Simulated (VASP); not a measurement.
OSZICAR of a VASP run on Ga37N35:

OSZICAR:
```
       N       E                     dE             d eps       ncg     rms          rms(c)
DAV:   1    -0.526344058665E+03   -0.52634E+03   -0.22610E+01   738   0.125E+01    0.969E+00
DAV:   2    -0.526506501104E+03   -0.16244E+00   -0.77478E-01   846   0.154E+00    0.662E+00
DAV:   3    -0.526452525699E+03    0.53975E-01   -0.30513E-02   810   0.438E-01    0.388E+00
DAV:   4    -0.526432778054E+03    0.19748E-01   -0.22262E-02   810   0.311E-01    0.218E+00
DAV:   5    -0.526427112568E+03    0.56655E-02   -0.49836E-03   873   0.154E-01    0.122E+00
DAV:   6    -0.526424863926E+03    0.22486E-02   -0.89861E-04   855   0.742E-02    0.684E-01
DAV:   7    -0.526424099809E+03    0.76412E-03   -0.39439E-04   846   0.492E-02    0.381E-01
DAV:   8    -0.526423851491E+03    0.24832E-03   -0.11138E-04   855   0.270E-02    0.212E-01
DAV:   9    -0.526423772262E+03    0.79228E-04   -0.46783E-05   729   0.177E-02    0.117E-01
DAV:  10    -0.526423750840E+03    0.21422E-04   -0.18946E-05   504   0.115E-02    0.637E-02
DAV:  11    -0.526423746454E+03    0.43863E-05   -0.76821E-06   414   0.636E-03
   1 F= -.52642375E+03 E0= -.52642375E+03  d E =-.266710E-11  mag=     1.0000
```

**Question.** Which electronic solver shows in the log?

**Answer.** It is blocked Davidson (ALGO = Normal, or the opening steps of other solvers). The INCAR had ALGO = Normal.

**Question.** How was spin treated?

**Answer.** Collinear spin (ISPIN = 2): the summary line carries one mag value, 1.00 μB in the cell.

**Question.** Can the final energy be trusted as converged?

**Answer.** Self-consistency was reached. It stopped with EDIFF = 1E-5, NELM = 50 (HSE06 screened hybrid, plane waves, VASP's PBE PAW potentials (set 64)).  The cell is charged, with a uniform compensating background. The supercell is sampled at Γ alone, which is coarse: total energies, pressure and levels can be off, energies of defects by several tenths of an eV.

The cell is a supercell with a defect, built from GaN (wurtzite): Ga_N, charge +3. The cell's shape comes from a PBE relaxation. The total moment is imposed (NUPDOWN), at 1 μB, the lowest spin that an odd number of electrons allows; a higher spin could still lie lower in energy.
